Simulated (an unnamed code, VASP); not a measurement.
## Ge3F2: VASP beside the unnamed code

One calculation is typed for both programs; each brings its own data sets. How far apart do they land? Of the first pair: The cell is taken from a series of runs on this material, whose earlier steps may have relaxed, scaled, displaced or heated it; both programs get it as it stands.

Method: plane waves, with VASP 6.6.1 beside it; PBEsol, in the unnamed code.

### Step 1. Starting point

The cell holds 10 atoms: 6 Ge and 4 F. Its edges and angles: a = 4.001 Å, b = 5.658 Å, c = 36.800 Å, α = 90.0°, β = 90.0°, γ = 90.0°. It derives from Ge. Vacuum lies along c.

### Step 2. VASP: single point, PBEsol, pair 1

With cell and atoms fixed, the geometry can't cause a difference; cores, projectors, grids and the points listed under the comparison can.

Lines of VASP's logs that name or quote its potential files are left out.

Contents of INCAR:

```
SYSTEM = Ge3F2
PREC = Accurate
ENCUT = 520
EDIFF = 1E-06
NELM = 120
ISMEAR = 0
SIGMA = 0.01
LREAL = .FALSE.
ALGO = Normal
GGA = PS
NBANDS = 69
LORBIT = 11
LWAVE = .FALSE.
LCHARG = .FALSE.
ISIF = 2
LDIPOL = .TRUE.
IDIPOL = 3
DIPOL = 0.5 0.5 0.5
LVHAR = .TRUE.
LASPH = .TRUE.
GGA_COMPAT = .FALSE.
EFERMI = MIDGAP
NELMDL = -8
KPAR = 2
```

Contents of POSCAR:

```
Ge3F2
1.0
    4.0008101680      0.0000000000      0.0000000000
    0.0000000000      5.6580000000      0.0000000000
    0.0000000000      0.0000000000     36.8000000000
Ge F
6 4
Direct
    0.0000000000      0.0031341128      0.4458517281
    0.0000000000      0.7493803981      0.5000000000
    0.5000000000      0.5006196019      0.5000000000
    0.5000000000      0.2468658872      0.4458517281
    0.0000000000      0.0031341128      0.5541482719
    0.5000000000      0.2468658872      0.5541482719
    0.0000000000      0.8189139309      0.4079086255
    0.5000000000      0.4310860691      0.4079086255
    0.0000000000      0.8189139309      0.5920913745
    0.5000000000      0.4310860691      0.5920913745
```

Contents of KPOINTS:

```
Automatic mesh
0
Gamma
8 6 1
0 0 0
```

PAW data sets: Ge_d and F (PBE family, release 64).

Run with:

```console
mpirun -np 2 vasp_std
```

Numbers of over 12 decimals in the logs are rounded to 6 here.

The program printed:

```text
[banner, memory and clock lines left out]
running    2 mpi-ranks, on    1 nodes
 distrk:  each k-point on    1 cores,    2 groups
 distr:  one band on    1 cores,    1 groups

 POSCAR found type information on POSCAR GeF
 POSCAR found :  2 types and      10 ions
|                                                                             |
|               ----> ADVICE to this user running VASP <----                  |
|                                                                             |
|     You enforced a specific xc type in the INCAR file but a different       |
|     [... a line on the potential file left out ...]
|     I HOPE YOU KNOW WHAT YOU ARE DOING!                                     |
|                                                                             |

 LDA part: xc-table for (Slater+PW92), standard interpolation
 POSCAR, INCAR and KPOINTS ok, starting setup
 FFT: planning ... GRIDC
 FFT: planning ... GRID_SOFT
 FFT: planning ... GRID
 WAVECAR not read
 entering main loop
       N       E                     dE             d eps       ncg     rms          rms(c)
DAV:   1     0.126084851336E+04    0.12608E+04   -0.52842E+04  3451   0.204E+03
DAV:   2     0.207991295704E+03   -0.10529E+04   -0.10134E+04  3674   0.511E+02
DAV:   3    -0.346202375907E+02   -0.24261E+03   -0.23860E+03  3995   0.214E+02
DAV:   4    -0.504428225701E+02   -0.15823E+02   -0.15685E+02  3176   0.684E+01
DAV:   5    -0.509928869332E+02   -0.55006E+00   -0.54909E+00  3667   0.126E+01
DAV:   6    -0.510119936790E+02   -0.19107E-01   -0.19102E-01  3694   0.227E+00
DAV:   7    -0.510128245044E+02   -0.83083E-03   -0.83080E-03  3910   0.414E-01
DAV:   8    -0.510128427798E+02   -0.18275E-04   -0.18275E-04  3894   0.579E-02    0.113E+01
DAV:   9    -0.479341315684E+02    0.30787E+01   -0.92992E+00  4291   0.372E+01    0.545E+00
DAV:  10    -0.479546749954E+02   -0.20543E-01   -0.23573E+00  2935   0.749E+00    0.344E+00
DAV:  11    -0.478823570675E+02    0.72318E-01   -0.60128E-01  3643   0.105E+01    0.125E+00
DAV:  12    -0.478417317527E+02    0.40625E-01   -0.14849E-01  4739   0.783E+00    0.235E-01
DAV:  13    -0.478488599332E+02   -0.71282E-02   -0.45238E-02  3267   0.152E+00    0.186E-01
DAV:  14    -0.478513952881E+02   -0.25354E-02   -0.64014E-03  3170   0.790E-01    0.560E-02
[...]
DAV:  20    -0.478540231810E+02   -0.10546E-03   -0.13620E-05  2832   0.299E-02    0.226E-03
DAV:  21    -0.478540617416E+02   -0.38561E-04   -0.16984E-06  2313   0.302E-02    0.160E-03
DAV:  22    -0.478540887559E+02   -0.27014E-04   -0.76935E-07  2020   0.176E-02    0.132E-03
DAV:  23    -0.478541012487E+02   -0.12493E-04   -0.59995E-07  1961   0.194E-02    0.529E-04
DAV:  24    -0.478541097947E+02   -0.85460E-05   -0.44240E-07  1878   0.516E-03    0.355E-04
DAV:  25    -0.478541136712E+02   -0.38765E-05   -0.17161E-07  1882   0.806E-03    0.358E-04
DAV:  26    -0.478541159996E+02   -0.23284E-05   -0.49866E-08  1753   0.328E-03    0.107E-04
DAV:  27    -0.478541169236E+02   -0.92400E-06   -0.36236E-08  1717   0.285E-03
   1 F= -.47854117E+02 E0= -.47854117E+02  d E =0.000000E+00
```

OUTCAR, selected parts (step 2):

```text
ion  position               nearest neighbor table
   1  0.000  0.003  0.446-   7 1.74   4 2.43   4 2.43   2 2.46
   2  0.000  0.749  0.500-   3 2.45   3 2.45   5 2.46   1 2.46
   3  0.500  0.501  0.500-   2 2.45   2 2.45   6 2.46   4 2.46
   4  0.500  0.247  0.446-   8 1.74   1 2.43   1 2.43   3 2.46
   5  0.000  0.003  0.554-   9 1.74   6 2.43   6 2.43   2 2.46
   6  0.500  0.247  0.554-  10 1.74   5 2.43   5 2.43   3 2.46
   7  0.000  0.819  0.408-   1 1.74
   8  0.500  0.431  0.408-   4 1.74
   9  0.000  0.819  0.592-   5 1.74
  10  0.500  0.431  0.592-   6 1.74

  LATTYP: Found a simple orthorhombic cell.
 ALAT       =     4.0008101680
 B/A-ratio  =     1.4142135624
 C/A-ratio  =     9.1981369909

 Subroutine GETGRP returns: Found  8 space group operations
 (whereof  4 operations were pure point group operations)

The static configuration has the point symmetry C_2v.
 The point group associated with its full space group is D_2h.

 Found     20 irreducible k-points:

   k-points           NKPTS =     20   k-points in BZ     NKDIM =     20   number of bands    NBANDS=     69

   dimension x,y,z NGX =    30 NGY =   42 NGZ =  280
   dimension x,y,z NGXF=    60 NGYF=   84 NGZF=  560

   ENCUT  =  520.0 eV  38.22 Ry    6.18 a.u.   7.44 10.52 68.42*2*pi/ulx,y,z

   NELECT =     112.0000    total number of electrons

 k-points in reciprocal lattice and weights: Automatic mesh
   0.00000000  0.00000000  0.00000000       0.021
   0.12500000  0.00000000  0.00000000       0.042
   0.25000000  0.00000000  0.00000000       0.042
   0.37500000  0.00000000  0.00000000       0.042
   0.50000000  0.00000000  0.00000000       0.021
   0.00000000  0.16666667  0.00000000       0.042
   0.12500000  0.16666667  0.00000000       0.083
   0.25000000  0.16666667  0.00000000       0.083
   0.37500000  0.16666667  0.00000000       0.083
[...]
0.37500000  0.50000000  0.00000000       0.042
   0.50000000  0.50000000  0.00000000       0.021

 dipolmoment           0.000000      0.000000      0.000000 electrons x Angstroem

 average (electrostatic) potential at core
       1 -83.7393       2 -83.5160       3 -83.5160       4 -83.7393       5 -83.7393
       6 -83.7393       7 -84.0305       8 -84.0305       9 -84.0305      10 -84.0305

 E-fermi :  -4.3505

 k-point     1 :       0.0000    0.0000    0.0000
  band No.  band energies     occupation
    ...
     52      -6.9913      2.00000
     53      -6.7924      2.00000
     54      -6.4173      2.00000
     55      -5.3966      2.00000
     56      -4.6422      2.00000
     57      -3.6892      0.00000
     58      -3.4123      0.00000
     59      -2.8605      0.00000
     60      -2.4848      0.00000
     61      -1.9156      0.00000
    ...

 k-point     2 :       0.1250    0.0000    0.0000
  band No.  band energies     occupation
    ...
     52      -7.3280      2.00000
     53      -6.9130      2.00000
     54      -6.3937      2.00000
     55      -5.9819      2.00000
     56      -5.9118      2.00000
     57      -2.7681      0.00000
     58      -2.7216      0.00000
     59      -2.6110      0.00000
     60      -2.2951      0.00000
     61      -1.3645      0.00000
    ...

 k-point     3 :       0.2500    0.0000    0.0000
  band No.  band energies     occupation
    ...
     52      -7.9138      2.00000
     53      -7.3508      2.00000
     54      -6.7020      2.00000
     55      -6.4700      2.00000
     56      -6.2565      2.00000
     57      -3.4406      0.00000
     58      -2.3670      0.00000
     59      -2.1918      0.00000
     60      -1.0075      0.00000
     61      -0.8040      0.00000
    ...

  Total        3.2412535      1.0333608      0.2102902      0.0000000      0.0000000      0.0000000
  in kB        6.2339724      1.9874850      0.4044556      0.0000000      0.0000000      0.0000000
  external PRESSURE =       2.8753043 kB  Pullay stress =       0.0000000 kB

  energy-cutoff  :      520.00
  volume of cell :      833.03
      direct lattice vectors                 reciprocal lattice vectors
     4.000810168  0.000000000  0.000000000     0.249949375  0.000000000  0.000000000
     0.000000000  5.658000000  0.000000000     0.000000000  0.176740898  0.000000000
     0.000000000  0.000000000 36.800000000     0.000000000  0.000000000  0.027173913

 POSITION                                       TOTAL-FORCE (eV/Angst)
 -----------------------------------------------------------------------------------
      0.00000      0.01773     16.40734         0.000000      0.044579      0.069405
      0.00000      4.23999     18.40000         0.000000      0.015776      0.000000
      2.00041      2.83251     18.40000         0.000000     -0.015776      0.000000
      2.00041      1.39677     16.40734        -0.000000     -0.044579      0.069405
      0.00000      0.01773     20.39266         0.000000      0.044579     -0.069405
      2.00041      1.39677     20.39266         0.000000     -0.044579     -0.069405
      0.00000      4.63342     15.01104        -0.000000     -0.058265     -0.072832
      2.00041      2.43908     15.01104         0.000000      0.058265     -0.072832
      0.00000      4.63342     21.78896        -0.000000     -0.058265      0.072832
      2.00041      2.43908     21.78896         0.000000      0.058265      0.072832
 -----------------------------------------------------------------------------------
    total drift:                                0.000000      0.000000      0.000000

  FREE ENERGIE OF THE ION-ELECTRON SYSTEM (eV)
  ---------------------------------------------------
  free  energy   TOTEN  =       -47.8541169236 eV

  energy  without entropy=      -47.8541169236  energy(sigma->0) =      -47.85411692

 vacuum level on the upper side and lower side of the slab         2.192         2.192

 total charge
# of ion       s       p       d       tot
------------------------------------------
    1        1.106   1.235  10.133  12.475
    2        1.122   1.278  10.019  12.419
    3        1.122   1.278  10.019  12.419
    4        1.106   1.235  10.133  12.475
    5        1.106   1.235  10.133  12.475
    6        1.106   1.235  10.133  12.475
    7        1.747   4.309   0.000   6.056
    8        1.747   4.309   0.000   6.056
    9        1.747   4.309   0.000   6.056
   10        1.747   4.309   0.000   6.056
--------------------------------------------------
tot         13.658  24.735  60.570  98.963

[... 3 further parts left out ...]
```

### Step 3. The unnamed code: single point, PBEsol, pair 1

The unnamed code runs on its PAW soft_1 files.

The same cell, functional and mesh now go to the unnamed code, which takes its cutoff from its data sets.

Contents of input.yaml:

```yaml
crystal:
  lattice:
    - [4.000810168, 0.0, 0.0]
    - [0.0, 5.658, 0.0]
    - [0.0, 0.0, 36.8]
  atoms:
    - { symbol: Ge, position: [0.0, 0.0031341128, 0.4458517281] }
    - { symbol: Ge, position: [0.0, 0.7493803981, 0.5] }
    - { symbol: Ge, position: [0.5, 0.5006196019, 0.5] }
    - { symbol: Ge, position: [0.5, 0.2468658872, 0.4458517281] }
    - { symbol: Ge, position: [0.0, 0.0031341128, 0.5541482719] }
    - { symbol: Ge, position: [0.5, 0.2468658872, 0.5541482719] }
    - { symbol: F, position: [0.0, 0.8189139309, 0.4079086255] }
    - { symbol: F, position: [0.5, 0.4310860691, 0.4079086255] }
    - { symbol: F, position: [0.0, 0.8189139309, 0.5920913745] }
    - { symbol: F, position: [0.5, 0.4310860691, 0.5920913745] }
  periodic: [true, true, false]
kpoints:
  mp_grid: { grid: [8, 6, 1] }
hamiltonian:
  xc: pbesol
  pseudopotentials: { kind: paw, paw: { folder: soft_1 }, xc_functional: pbe }
scf:
  occupations: { method: fixed }
  n_extra_bands: 7
output:
  eigenvalues: true
  forces: true
  stress: true
  band_densities: [{ e_range: [-0.08, 0] }, { e_range: [0.53, 0.66] }]
  volumetric_format: npy
```

Run with:

```console
dft run input.yaml --threads 3 --pin off --max-ram 92160MiB --backend cuda --events-out ev --progress --plain --runs-dir out --devices 1 --max-vram 13GiB
```

The program printed:

```text
scf.n_extra_bands = 7 over 56 filled bands (N_el = 112.0): the run solves 63 bands
GPUs: using 1 of 1 available (devices: 1).
Engine: dft, x86_64-unknown-linux-gnu
Pseudopotentials: kind: paw
Pseudopotential: Ge, paw, valence charge 14, recommended cutoff 420 eV (normal), soft_1/Ge.paw
Pseudopotential: F, paw, valence charge 7, recommended cutoff 420 eV (normal), soft_1/F.paw
Functional definition: PBEsol
  exchange = pbesol_x
  correlation = pbesol_c
device memory: the entry about to start is reckoned to put 7.1 GiB on a device that reports 39.3 GiB free (of which the cap on the GPU budget leaves the run 13.0 GiB)
GPU FFT provider: cuFFT
GPU libraries: cuBLAS 13.8.2, cuFFT 12.4.0, cuSOLVER 12.3.4
Crystal: 10 atoms, lattice volume = 833.026 Å³
Basis set: ecut = 420 eV, 16365 PW (Γ), exchange–correlation on 54×80×500 points (8 copies of the dense FFT grid, shifted against one another)
Bands: 63, of which v1, the nominal top of the filled ones, is band 56 counted from 1 (55 counted from 0)
Symmetry: 8 space group operations
Space group: Pmma (ITA 51), of the structure as read, at distance tolerance 9.4e-5 Å
k-points: 20 of 48
Non-local potential: Ge, projectors of the file, l = 0: 2, l = 1: 2, l = 2: 3, l = 3: 1
Non-local potential: F, projectors of the file, l = 0: 2, l = 1: 2, l = 2: 1
PAW form: soft (Blöchl's): semilocal exchange-correlation on the pseudo side does not see the compensation charge
PAW frozen core: Ge, regenerated for the run's functional, and the local potential with it (the file was generated under x = pbe(κ = 0.804, μ = 0.219515), c = pbe(β = 0.066725))
PAW frozen core: F, regenerated for the run's functional, and the local potential with it (the file was generated under x = pbe(κ = 0.804, μ = 0.219515), c = pbe(β = 0.066725))
PAW one-centre angular grid: Ge, 590 points (default); XC on 64 Gauss nodes
PAW one-centre angular grid: F, 110 points (default); XC on 64 Gauss nodes
Initial density: superposition of atomic densities (neutral atoms: chi_scale 0, normalization atom)
Initial wavefunctions: pseudopotential atomic-orbital guess
GPU buffer pool allocated for 270000 grid points (all kernels)
GPU transforms: local potential and band sums: pruned to the plane-wave sphere, on 27×40×250
Functional: x = pbesol(κ = 0.804, μ = 0.123457), c = pbesol(β = 0.046)
SCF iter   1: F=—  HF=-28724.890794 eV  |F-HF|=—  |Δ(HF+E_count)|=         —  Δρ=3.63e-2  dr2=1.10e1  ethr=3.10e-3  ⟨swp⟩=5.8  Hψ=5337  notcnv=0  defer=87
preconditioner: auto → Resta (q_TF=auto, 1.953 Å⁻¹)  ε∞=1.5  [insulator: Δε(μ)=0.523 eV  Ē_g=20.132 eV  n_scr=98 (ndim 8)  ℏωp=13.6 eV  f_vac=0.752  ε∞_Penn≈1.5  vacuum switching on, ρ_ref=2.9e-2 e/Å³]
SCF iter   2: F=—  HF=-28723.183013 eV  |F-HF|=—  |Δ(HF+E_count)|=    1.71e0  Δρ=3.05e-2  dr2=5.61e0  ethr=3.10e-3  ⟨swp⟩=5.1  Hψ=2629  notcnv=0  defer=91
SCF iter   3: F=—  HF=-28722.213875 eV  |F-HF|=—  |Δ(HF+E_count)|=   9.69e-1  Δρ=9.32e-3  dr2=6.35e-1  ethr=3.10e-3  ⟨swp⟩=3.9  Hψ=2425  notcnv=0  defer=98
SCF iter   4: F=—  HF=-28722.129261 eV  |F-HF|=—  |Δ(HF+E_count)|=   8.46e-2  Δρ=2.90e-3  dr2=1.05e-1  ethr=5.67e-4  ⟨swp⟩=3.9  Hψ=2144  notcnv=0  defer=99
SCF iter   5: F=—  HF=-28722.113840 eV  |F-HF|=—  |Δ(HF+E_count)|=   1.54e-2  Δρ=9.47e-4  dr2=1.04e-2  ethr=9.34e-5  ⟨swp⟩=3.9  Hψ=1852  notcnv=0  defer=100
SCF iter   6: F=—  HF=-28722.112165 eV  |F-HF|=—  |Δ(HF+E_count)|=   1.68e-3  Δρ=2.45e-4  dr2=3.71e-4  ethr=9.31e-6  ⟨swp⟩=3.8  Hψ=2073  notcnv=0  defer=100
SCF iter   7: F=—  HF=-28722.112058 eV  |F-HF|=—  |Δ(HF+E_count)|=   1.07e-4  Δρ=9.56e-5  dr2=8.96e-5  ethr=3.31e-7  ⟨swp⟩=3.2  Hψ=2150  notcnv=0  defer=100
SCF iter   8: F=—  HF=-28722.112416 eV  |F-HF|=—  |Δ(HF+E_count)|=   3.58e-4  Δρ=1.20e-5  dr2=1.39e-6  ethr=8.00e-8  ⟨swp⟩=2.8  Hψ=1819  notcnv=0  defer=98
SCF iter   9: F=-28722.112416 eV  HF=-28722.112416 eV  |F-HF|=5.32e-9  |Δ(HF+E_count)|=   4.32e-8  Δρ=3.45e-6  dr2=5.81e-8  ethr=8.93e-11  ⟨swp⟩=17.6  Hψ=9784  notcnv=0
SCF 1 converged in 9 iterations: F = -28722.112416 eV  dr2 = 5.81e-8
  greatest PAW one-centre occupation: 0.999 electrons in one spin orbital (limit 2), on the Ge atom at site 5 (counted from 0), in its partial waves of l = 2
device memory: the entry about to start is reckoned to put 2.9 GiB on a device that reports 45.4 GiB free (of which the cap on the GPU budget leaves the run 13.0 GiB)
NSCF: frozen V_eff on 2 k-points
SCF converged after 9 iterations
Free energy (F): -28722.112416 eV
Harris-Foulkes:  -28722.112416 eV  (|F-HF|=5.32e-9)
Internal energy: -28722.112416 eV  (E = F + TS)
E sigma→0 (E₀):  -28722.112416 eV
Fermi energy:    -6.793457 eV
--- Per-component energies (eV) ---
  E_band       = -2656.430462
  E_kinetic    = 1341.955663
  E_local      = -348733.046867  (includes V_loc(G=0)·N_el)
  E_nonlocal   = 1672.020510
  E_hartree    = 172944.496818
  E_xc         = -725.785599
  E_vxc        = -776.969093  (∫ρ·V_xc dr)
  E_paw        = -12631.735404  (= ΣΔE_a)
  E_vpaw       = -2049.411633  (= ΣTr[D̂ρ^β])
  E_aug_tail   = 0.002904  (compensation charges beyond the density's cutoff)
  E_ewald      = 157404.302163
  E_core_change = 5.677397  (= ΣΔE_core)
  E_smearing   = -0.000000  (= −TS)
  E_closure    = -0.000000  (closes the sum)
  Σ components = -28722.112416   (vs F -28722.112416, Δ=0.00e0)
--- Forces (eV/Å), atoms counted from 1 ---
  atom   1  Ge    -0.00000000    -0.01443968    -0.00236061
  atom   2  Ge    -0.00000000     0.01959519     0.00000000
  atom   3  Ge     0.00000000    -0.01959519    -0.00000000
  atom   4  Ge     0.00000000     0.01443968    -0.00236061
  atom   5  Ge    -0.00000000    -0.01443968     0.00236061
  atom   6  Ge     0.00000000     0.01443968     0.00236061
  atom   7  F     -0.00000000    -0.00260975    -0.00127357
  atom   8  F      0.00000000     0.00260975    -0.00127357
  atom   9  F     -0.00000000    -0.00260975     0.00127357
  atom  10  F      0.00000000     0.00260975     0.00127357
  max |Σ_I F_I| component: 8.67e-18 eV/Å
--- 2D stress c σ (N/m, compression-positive) ---
        2.453329      -0.000000       0.000000
       -0.000000       0.723363       0.000000
        0.000000       0.000000       0.000000
  P = ½ c Tr σ = 1.5883 N/m
--- Band table (eV; the first three rows and the last of 20) ---
  k-point 0: bands = [... 52 lower, -8.9450, -8.5680, -7.5497, -6.7935, -5.8478, -5.5683, -5.0114, -4.6438, ... 3 higher]
  k-point 1: bands = [... 52 lower, -8.6803, -8.6649, -7.5302, -7.0284, -6.0645, -5.4246, -5.1331, -4.3628, ... 3 higher]
  k-point 2: bands = [... 52 lower, -8.6033, -7.9825, -7.5218, -7.4911, -6.2115, -5.3653, -5.0293, -4.4743, ... 3 higher]
  k-point 19: bands = [... 52 lower, -8.8120, -8.8120, -8.7062, -8.7062, -5.2617, -5.2617, -3.3564, -3.3564, ... 3 higher]
--- Band densities, each state counted as filled ---
  window                                       electrons  max residual (eV)  cut levels
  e_range: [-0.08, 0]                           0.041667             2.3e-6           0
  e_range: [0.53, 0.66]                         0.125000             1.1e-6           0
```

Wall time 14 s (1 × NVIDIA H100 80GB HBM3 (shared by up to 6 runs) with 3 threads of AMD EPYC 7R13 (Zen 3), shared host); peak memory 1.5 GiB.

The column dr2 measures how far the density is from self-consistency, as an energy; F and HF (Harris–Foulkes) agree once it is small.

### Step 4. Side by side

Known differences besides the potentials themselves: fixed occupations in the unnamed code, narrow Gaussian smearing in VASP; the unnamed code cuts the interaction across the vacuum, VASP repeats the sheet with a dipole correction (LDIPOL); the cutoff is 420 eV in the unnamed code and 520 eV in VASP; the unnamed code makes its cores anew for this functional, VASP keeps those of its PBE data sets. Total energies have different zeros and are not compared.

Compared:

| quantity | unnamed code | VASP | difference |
| --- | --- | --- | --- |
| gap on the k mesh (eV) | 0.582 | 0.583 | -0.001 |

Forces (eV/Å; atoms numbered as in POSCAR):

| atom | unnamed code x, y, z | VASP x, y, z |
| --- | --- | --- |
| Ge1 | 0.000, -0.014, -0.002 | 0.000, 0.045, 0.069 |
| Ge2 | 0.000, 0.020, 0.000 | 0.000, 0.016, 0.000 |
| Ge3 | 0.000, -0.020, 0.000 | 0.000, -0.016, 0.000 |
| Ge4 | 0.000, 0.014, -0.002 | 0.000, -0.045, 0.069 |
| Ge5 | 0.000, -0.014, 0.002 | 0.000, 0.045, -0.069 |
| Ge6 | 0.000, 0.014, 0.002 | 0.000, -0.045, -0.069 |
| F7 | 0.000, -0.003, -0.001 | 0.000, -0.058, -0.073 |
| F8 | 0.000, 0.003, -0.001 | 0.000, 0.058, -0.073 |
| F9 | 0.000, -0.003, 0.001 | 0.000, -0.058, 0.073 |
| F10 | 0.000, 0.003, 0.001 | 0.000, 0.058, 0.073 |

The forces differ by 47 meV/Å r.m.s., where the r.m.s. force is 0.007 eV/Å in the unnamed code and 0.046 eV/Å in VASP: the atoms lie near their places of rest in the unnamed code, so a percentage would say little (all taken over all components). A gap on the mesh is an upper bound, since the band edges may lie between its points. Where the cell holds vacuum, a pressure given here is an average over it and none of the material.

[end of part 1 of 2]

[Lines on the potential files, build, host, timing and source positions are cut from VASP's logs without a mark.]

[Logs are printed without paths, hosts, clocks, repeated set-up lines and the standing remarks that a program may print on its own settings, such as how far it seeks lower states.]

[Hosts, paths, dates, database ids (printed as entryN), source tags and the programs' standing remarks are cut or masked in the printed files.]

[VASP runs that did not converge can be left out without a line of their own.]
